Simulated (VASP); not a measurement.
# RuPb (P1) in VASP: a series of runs

Runs on RuPb. Level: PBE. Tasks: single point.

All numbers are computed with VASP 6.6.1; they aren't measurements. Logs are shortened: lines on timing, memory, paths and dates and some standing lists are left out, and cuts for length are marked.

**1. The crystal as given**

The typed cell holds 8 atoms: a = 7.524 Å, b = 4.435 Å, c = 5.823 Å, α = 90.00°, β = 90.00°, γ = 90.00°.

The cell was built by a generator and needn't be a form met in nature.

**2. Single point, PBE**

File INCAR:

```
SYSTEM = RuPb
  PREC = Accurate
  ENCUT = 520
  EDIFF = 1E-7
  ISMEAR = 0
  SIGMA = 0.1
  LREAL = .FALSE.
  LASPH = .TRUE.
  NELM = 100
  ALGO = Fast
  ISIF = 2
  LWAVE = .FALSE.
  LCHARG = .FALSE.
  GGA = PE
  NBANDS = 66
```

File KPOINTS:

```
regular mesh
0
G
  2 3 3
  0 0 0
```

File POSCAR:

```
RuPb
1.0
    7.5237720000      0.0000000000      0.0000000000
    0.0000000000      4.4346120000      0.0000000000
    0.0000000000      0.0000000000      5.8231190000
Pb Ru
4 4
Direct
    0.1805983754      0.2485304239      0.1281361415
    0.3202437554      0.7501190634      0.6283170583
    0.6800615436      0.2494531652      0.3726944272
    0.8193677320      0.7499093495      0.8715550893
    0.0360674141      0.2506370343      0.6159400143
    0.4640744031      0.7503314833      0.1152358384
    0.5366594044      0.2499846661      0.8832835118
    0.9630871324      0.7526297678      0.3848655677
```

Potentials or basis: VASP PAW PBE potentials, release 64 (Pb_d, Ru_pv).

Run with:

```sh
$ cat potpaw_PBE.64/Pb_d/POTCAR potpaw_PBE.64/Ru_pv/POTCAR > POTCAR
$ mpirun -np 1 vasp_std > vasp.out
```

OUTCAR:

```text
SYSTEM = RuPb
   PREC = Accurate
   ENCUT = 520
   EDIFF = 1E-7
   ISMEAR = 0
   LREAL = .FALSE.
   LASPH = .TRUE.
   NELM = 100
   ISIF = 2
   GGA = PE

 ion  position               nearest neighbor table
   1  0.181  0.249  0.128-   7 3.03   5 3.04   6 3.07   6 3.08   8 3.12   8 3.15   5 3.17   2 3.80
                             2 3.80   4 3.81   2 3.81   2 3.81   4 3.82   3 4.02   3 4.03
   2  0.320  0.750  0.628-   6 3.03   8 3.04   5 3.08   5 3.08   7 3.13   7 3.13   6 3.18   3 3.80
                             1 3.80   1 3.80   3 3.80   1 3.81   1 3.81   4 4.01   4 4.03
   3  0.680  0.249  0.373-   5 3.03   7 3.05   8 3.06   8 3.09   6 3.13   6 3.13   7 3.16   4 3.80
                             2 3.80   4 3.80   2 3.80   4 3.81   4 3.81   1 4.02   1 4.03
   4  0.819  0.750  0.872-   6 3.03   8 3.03   7 3.07   7 3.07   5 3.13   5 3.13   8 3.18   3 3.80
                             3 3.80   1 3.81   3 3.81   3 3.81   1 3.82   2 4.01   2 4.03
   5  0.036  0.251  0.616-   8 2.64   8 2.66   3 3.03   1 3.04   2 3.08   2 3.08   4 3.13   4 3.13
                             1 3.17
   6  0.464  0.750  0.115-   7 2.65   7 2.65   4 3.03   2 3.03   1 3.07   1 3.08   3 3.13   3 3.13
                             2 3.18
   7  0.537  0.250  0.883-   6 2.65   6 2.65   1 3.03   3 3.05   4 3.07   4 3.07   2 3.13   2 3.13
                             3 3.16
   8  0.963  0.753  0.385-   5 2.64   5 2.66   4 3.03   2 3.04   3 3.06   3 3.09   1 3.12   1 3.15
                             4 3.18

  LATTYP: Found a simple orthorhombic cell.
 ALAT       =     4.4346120000
 B/A-ratio  =     1.3131067611
 C/A-ratio  =     1.6966020928

  Lattice vectors:

 A1 = (   0.0000000000,   4.4346120000,   0.0000000000)
 A2 = (   0.0000000000,   0.0000000000,   5.8231190000)
 A3 = (   7.5237720000,   0.0000000000,   0.0000000000)

Analysis of symmetry for initial positions (statically):
=====================================================================
 Subroutine PRICEL returns:
 Original cell was already a primitive cell.

 Routine SETGRP: Setting up the symmetry group for a
 simple orthorhombic supercell.

 Subroutine GETGRP returns: Found  1 space group operations
 (whereof  1 operations were pure point group operations)
 out of a pool of  8 trial point group operations.

The static configuration has the point symmetry C_1 .

Analysis of symmetry for dynamics (positions and initial velocities):
=====================================================================
 Subroutine PRICEL returns:
 Original cell was already a primitive cell.

 Routine SETGRP: Setting up the symmetry group for a
 simple orthorhombic supercell.

 Subroutine GETGRP returns: Found  1 space group operations
 (whereof  1 operations were pure point group operations)
 out of a pool of  8 trial point group operations.

The dynamic configuration has the point symmetry C_1 .

 Subroutine INISYM returns: Found  1 space group operations
 (whereof  1 operations are pure point group operations),
 and found     1 'primitive' translations

----------------------------------------------------------------------------------------

                                     Primitive cell

  volume of cell :     194.2884

  direct lattice vectors                    reciprocal lattice vectors
     7.523772000  0.000000000  0.000000000     0.132912055  0.000000000  0.000000000
     0.000000000  4.434612000  0.000000000     0.000000000  0.225498871  0.000000000
     0.000000000  0.000000000  5.823119000     0.000000000  0.000000000  0.171729274

  length of vectors
     7.523772000  4.434612000  5.823119000     0.132912055  0.225498871  0.171729274

  position of ions in fractional coordinates (direct lattice)
     0.180598375  0.248530424  0.128136142
     0.320243755  0.750119063  0.628317058
     0.680061544  0.249453165  0.372694427
     0.819367732  0.749909350  0.871555089
     0.036067414  0.250637034  0.615940014
     0.464074403  0.750331483  0.115235838
     0.536659404  0.249984666  0.883283512
     0.963087132  0.752629768  0.384865568

  ion indices of the primitive-cell ions
   primitive index   ion index
                 1           1
                 2           2
                 3           3
                 4           4
                 5           5
                 6           6
                 7           7
                 8           8

----------------------------------------------------------------------------------------

 KPOINTS: regular mesh

Automatic generation of k-mesh.
 Grid dimensions read from file:
 generate k-points for:    2    3    3

 Generating k-lattice:

  Cartesian coordinates                     Fractional coordinates (reciprocal lattice)
     0.066456028  0.000000000  0.000000000     0.500000000  0.000000000  0.000000000
     0.000000000  0.075166290  0.000000000     0.000000000  0.333333333  0.000000000
     0.000000000  0.000000000  0.057243091     0.000000000  0.000000000  0.333333333

  Length of vectors
     0.066456028  0.075166290  0.057243091

  Shift w.r.t. Gamma in fractional coordinates (k-lattice)
     0.000000000  0.000000000  0.000000000

 Subroutine IBZKPT returns following result:
 ===========================================

 Found     10 irreducible k-points:

 Following reciprocal coordinates:
            Coordinates               Weight
  0.000000  0.000000  0.000000      1.000000
  0.500000  0.000000  0.000000      1.000000
  0.000000  0.333333  0.000000      2.000000
  0.500000  0.333333  0.000000      2.000000
  0.000000  0.000000  0.333333      2.000000
  0.500000  0.000000  0.333333      2.000000
  0.000000  0.333333  0.333333      2.000000
  0.000000  0.333333 -0.333333      2.000000
  0.500000  0.333333  0.333333      2.000000
  0.500000  0.333333 -0.333333      2.000000
   k-points           NKPTS =     10   k-points in BZ     NKDIM =     10   number of bands    NBANDS=     66
   number of dos      NEDOS =    301   number of ions     NIONS =      8
   total plane-waves  NPLWV =  96768
   dimension x,y,z NGX =    56 NGY =   36 NGZ =   48
   dimension x,y,z NGXF=   112 NGYF=   72 NGZF=   96
   ions per type =               4   4
   NGX,Y,Z   is equivalent  to a cutoff of  12.37, 13.50, 13.70 a.u.
   NGXF,Y,Z  is equivalent  to a cutoff of  24.75, 26.99, 27.41 a.u.
 SYSTEM =  RuPb
   PREC   = accura    normal or accurate (medium, high low for compatibility)
   ISTART =      0    job   : 0-new  1-cont  2-samecut
   ICHARG =      2    charge: 1-file 2-atom 10-const
   ISPIN  =      1    spin polarized calculation?
   LNONCOLLINEAR =      F non collinear calculations
   LSORBIT =      F    spin-orbit coupling
   LASPH  =      T    aspherical Exc in radial PAW
   ENCUT  =  520.0 eV  38.22 Ry    6.18 a.u.  13.99  8.25 10.83*2*pi/ulx,y,z
   NELM   =    100;   NELMIN=  2; NELMDL= -5     # of ELM steps
   EDIFF  = 0.1E-06   stopping-criterion for ELM
   LREAL  =      F    real-space projection
   EDIFFG = 0.1E-05   stopping-criterion for IOM
   NSW    =      0    number of steps for IOM
   IBRION =     -1    ionic relax: 0-MD 1-quasi-New 2-CG
   NFREE  =      0    steps in history (QN), initial steepest desc. (CG)
   ISIF   =      2    stress and relaxation
   ISYM   =      2    0-nonsym 1-usesym 2-fastsym
   POTIM  = 0.5000    time-step for ionic-motion
   TEBEG  =    0.0;   TEEND  =   0.0 temperature during run
   PSTRESS=    0.0 pullay stress
   NELECT =     112.0000    total number of electrons
   NUPDOWN=      -1.0000    fix difference up-down
   EMIN   =  10.00;   EMAX   =-10.00  energy-range for DOS
   EFERMI =   0.00;   METHOD = LEGACY
   ISMEAR =     0;   SIGMA  =   0.10  broadening in eV -4-tet -1-fermi 0-gaus
   EFERMI_NEDOS =   21; number of points for ismear=-14 and -15
   IALGO  =     68    algorithm
   IMIX   =      4    mixing-type and parameters
     AMIX     =   0.40;   BMIX     =  1.00
     AMIX_MAG =   1.60;   BMIX_MAG =  1.00
  volume/ion in A,a.u.               =      24.29       163.89
  Fermi-wavevector in a.u.,A,eV,Ry     =   1.362485  2.574724 25.257400  1.856367
  Thomas-Fermi vector in A             =   2.488971
   LORBIT       =      0    0 simple, 1 ext, 2 COOP (PROOUT), +10 PAW based schemes
   GGA     = PE    functional components
   LHFCALC =     F    Hartree Fock is set to
   AEXX    =    0.0000 exact exchange contribution
   IVDW    =     0    specifies the selected vdW correction
   LEPSILON=     F    determine dielectric tensor
   LRPA    =     F    only Hartree local field effects (RPA)
 non-spin polarized calculation
 RMM-DIIS sequential band-by-band and
 Gauss-broadening in eV      SIGMA  =   0.10
  energy-cutoff  :      520.00
  volume of cell :      194.29
 maximum number of plane-waves:      5248
 NGX is ok and might be reduce to    56
   NGX = 27   NGY = 17   NGZ = 21

 number of electron     112.0000013 magnetization

 Free energy of the ion-electron system (eV)
  ---------------------------------------------------
  ext. energy  EPLUGINS =         0.00000000
  ---------------------------------------------------
  free energy    TOTEN  =       -45.52058976 eV

  energy without entropy =      -45.46668577  energy(sigma->0) =      -45.49363777

 E-fermi :   7.2452     XC(G=0): -10.9282

 val. band max:        7.2133930539   @ k =   0.0000   0.0000   0.3333
 cond. band min:       7.2839353925   @ k =   0.5000   0.0000   0.0000
 fundamental gap:      0.0705423386
 Fermi energy:         7.2452029159

 k-point     1 :       0.0000    0.0000    0.0000
  band No.  band energies     occupation
      1     -35.1170      2.00000
      2     -35.1123      2.00000
      3     -34.8403      2.00000
      4     -34.8391      2.00000
      5     -34.7070      2.00000
      6     -34.7061      2.00000
[... 58 lines left out ...]
     65      11.2577      0.00000
     66      11.3396      0.00000

 k-point     2 :       0.5000    0.0000    0.0000
  band No.  band energies     occupation
      1     -35.1170      2.00000
      2     -35.1123      2.00000
      3     -34.8402      2.00000
      4     -34.8391      2.00000
      5     -34.7070      2.00000
      6     -34.7061      2.00000
[... 58 lines left out ...]
     65      10.8052      0.00000
     66      10.8087      0.00000

 k-point     3 :       0.0000    0.3333    0.0000
  band No.  band energies     occupation
      1     -35.0708      2.00000
      2     -35.0664      2.00000
      3     -34.9433      2.00000
      4     -34.9415      2.00000
      5     -34.6831      2.00000
      6     -34.6812      2.00000
[... 58 lines left out ...]
     65       9.2712      0.00000
     66      10.1147      0.00000

 k-point     4 :       0.5000    0.3333    0.0000
  band No.  band energies     occupation
      1     -35.0708      2.00000
      2     -35.0664      2.00000
      3     -34.9434      2.00000
      4     -34.9415      2.00000
      5     -34.6828      2.00000
      6     -34.6815      2.00000
[... 58 lines left out ...]
     65      10.1696      0.00000
     66      10.1730      0.00000

 k-point     5 :       0.0000    0.0000    0.3333
  band No.  band energies     occupation
      1     -35.1170      2.00000
      2     -35.1123      2.00000
      3     -34.8402      2.00000
      4     -34.8391      2.00000
      5     -34.7070      2.00000
      6     -34.7061      2.00000
[... 58 lines left out ...]
     65      10.7650      0.00000
     66      11.5435      0.00000

 k-point     6 :       0.5000    0.0000    0.3333
  band No.  band energies     occupation
      1     -35.1170      2.00000
      2     -35.1123      2.00000
      3     -34.8402      2.00000
      4     -34.8391      2.00000
      5     -34.7070      2.00000
      6     -34.7061      2.00000
[... 58 lines left out ...]
     65      11.1811      0.00000
     66      11.3492      0.00000

 k-point     7 :       0.0000    0.3333    0.3333
  band No.  band energies     occupation
      1     -35.0708      2.00000
      2     -35.0665      2.00000
      3     -34.9434      2.00000
      4     -34.9416      2.00000
      5     -34.6829      2.00000
      6     -34.6814      2.00000
[... 58 lines left out ...]
     65      10.0521      0.00000
     66      11.5587      0.00000

 k-point     8 :       0.0000    0.3333   -0.3333
  band No.  band energies     occupation
      1     -35.0708      2.00000
      2     -35.0665      2.00000
      3     -34.9434      2.00000
      4     -34.9416      2.00000
      5     -34.6829      2.00000
      6     -34.6814      2.00000
[... 58 lines left out ...]
     65      10.0516      0.00000
     66      11.5675      0.00000

 k-point     9 :       0.5000    0.3333    0.3333
  band No.  band energies     occupation
      1     -35.0708      2.00000
      2     -35.0665      2.00000
      3     -34.9434      2.00000
      4     -34.9415      2.00000
      5     -34.6828      2.00000
      6     -34.6815      2.00000
[... 58 lines left out ...]
     65      10.8075      0.00000
     66      10.8176      0.00000

 k-point    10 :       0.5000    0.3333   -0.3333
  band No.  band energies     occupation
      1     -35.0708      2.00000
      2     -35.0665      2.00000
      3     -34.9434      2.00000
      4     -34.9415      2.00000
      5     -34.6828      2.00000
      6     -34.6815      2.00000
[... 58 lines left out ...]
     65      10.8095      0.00000
     66      10.8159      0.00000

------------------------ aborting loop because EDIFF is reached ----------------------------------------

  FORCE on cell =-STRESS in cart. coord.  units (eV):
  Direction    XX          YY          ZZ          XY          YZ          ZX
  --------------------------------------------------------------------------------------
  -------------------------------------------------------------------------------------
  Total      -11.7658560    -16.1682365    -15.3221094      0.0111251     -0.0073914     -0.0239673
  in kB      -97.0257913   -133.3295205   -126.3520292      0.0917416     -0.0609527     -0.1976434
  external PRESSURE =    -118.9024470 kB  Pullay stress =       0.0000000 kB

 VOLUME and BASIS-vectors are now :
 -----------------------------------------------------------------------------
  energy-cutoff  :      520.00
  volume of cell :      194.29
      direct lattice vectors                 reciprocal lattice vectors
     7.523772000  0.000000000  0.000000000     0.132912055  0.000000000  0.000000000
     0.000000000  4.434612000  0.000000000     0.000000000  0.225498871  0.000000000
     0.000000000  0.000000000  5.823119000     0.000000000  0.000000000  0.171729274

 POSITION                                       TOTAL-FORCE (eV/Angst)
 -----------------------------------------------------------------------------------
      1.35878      1.10214      0.74615        -0.061242      0.012209     -0.144603
      2.40944      3.32649      3.65877         0.042767     -0.007057     -0.157535
      5.11663      1.10623      2.17024        -0.059530      0.005447      0.140135
      6.16474      3.32556      5.07517         0.065605     -0.001236      0.155841
      0.27136      1.11148      3.58669        -0.586415      0.020165     -0.667822
      3.49159      3.32743      0.67103         0.592472     -0.011794     -0.649914
      4.03770      1.10859      5.14346        -0.584666      0.000053      0.661069
      7.24605      3.33762      2.24112         0.591009     -0.017786      0.662829
 -----------------------------------------------------------------------------------
    total drift:                               -0.000021     -0.000073     -0.000006

  FREE ENERGIE OF THE ION-ELECTRON SYSTEM (eV)
  ---------------------------------------------------
  free  energy   TOTEN  =       -45.5205897586 eV

  energy  without entropy=      -45.4666857724  energy(sigma->0) =      -45.49363777
```

Run time: 5.7 min. Hardware: 1 thread of Intel Xeon Platinum 8375C at 2.90GHz (Ice Lake), shared host; peak memory 0.35 GiB.

Results:

| Property | Result |
| --- | --- |
| Free energy | -45.5206 eV |
| Pressure | -11.9 GPa |
| Largest force | 0.889 eV/Å |
| Band gap on the k mesh | none (metal or under the smearing width) |

Forces on the atoms (eV/Å):
```
Pb  -0.061  0.012 -0.145
Pb   0.043 -0.007 -0.158
Pb  -0.060  0.005  0.140
Pb   0.066 -0.001  0.156
Ru  -0.586  0.020 -0.668
Ru   0.592 -0.012 -0.650
Ru  -0.585  0.000  0.661
Ru   0.591 -0.018  0.663
```

Caveat: the k mesh is coarse (spacing up to 0.47 Å⁻¹), so the values aren't converged. Spin-orbit coupling is left out, which matters for the levels of Pb.

[end of part 1 of 2]
